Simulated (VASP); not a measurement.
Method: PBEsol GGA, VASP's PBE PAW potentials (set 64) (plane waves; VASP).

Gaps are without spin-orbit coupling.

Order these relaxed crystals by band gap, smallest first: CsPbCl3, Pm-3m (221); AlGaAs2, R3m (160); BN, F-43m (216); NaCl, Fm-3m (225).

AlGaAs2, R3m (160) (0.82 eV), CsPbCl3, Pm-3m (221) (1.85 eV), BN, F-43m (216) (4.28 eV), NaCl, Fm-3m (225) (5.03 eV)
